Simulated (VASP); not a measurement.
Computed with PBE GGA, VASP's PBE PAW potentials (set 64) (plane waves; VASP 6.6.1).

VASP ran on this input.

INCAR:
```
ALGO = Normal
EDIFF = 1E-7
ENCUT = 520
GGA = PE
ISIF = 2
ISMEAR = 0
LASPH = .True.
LCHARG = .False.
LMAXMIX = 4
LREAL = .False.
LWAVE = .False.
NELM = 100
PREC = Accurate
SIGMA = 0.05
SYSTEM = AlSb
```

### POSCAR
```
AlSb
6.2319980
  0.0000000000   0.4999999696   0.4999999696
  0.4999999696   0.0000000000   0.4999999696
  0.4999999696   0.4999999696   0.0000000000
Al Sb
1 1
direct
  0.0000000000   0.0000000000   0.0000000000
  0.2500000000   0.2500000000   0.2500000000
```

### KPOINTS
```
Automatic mesh
0
Gamma
7 7 7
0 0 0
```

POTCAR, in this order: Al Sb (PBE.64 set). Program: vasp_std.

Unless said otherwise, spin-orbit coupling is left out, though it shifts the bands of the heavy elements here.

Task: What does the run give for the energy per atom (σ→0), band gap (on the k-mesh)?

Result: 
```yaml
energy per atom (σ→0): -4.105 eV/atom
band gap (on the k-mesh): 1.26 eV
```

File OSZICAR:
```
...
DAV:   8    -0.820933089892E+01   -0.77873E-03   -0.65939E-03   336   0.468E-01    0.948E-02
DAV:   9    -0.820966610883E+01   -0.33521E-03   -0.55438E-04   408   0.158E-01    0.302E-02
DAV:  10    -0.820969473690E+01   -0.28628E-04   -0.28666E-05   456   0.318E-02    0.163E-02
DAV:  11    -0.820972499833E+01   -0.30261E-04   -0.55969E-05   344   0.497E-02    0.371E-03
DAV:  12    -0.820972545659E+01   -0.45826E-06   -0.57249E-07   488   0.566E-03    0.244E-03
DAV:  13    -0.820972564825E+01   -0.19166E-06   -0.74592E-08   368   0.200E-03    0.115E-03
DAV:  14    -0.820972567180E+01   -0.23554E-07   -0.22815E-08   168   0.707E-04
   1 F= -.82097257E+01 E0= -.82097257E+01  d E =-.136839E-10
```

The compound is AlSb in the zinc blende structure. It was relaxed first.
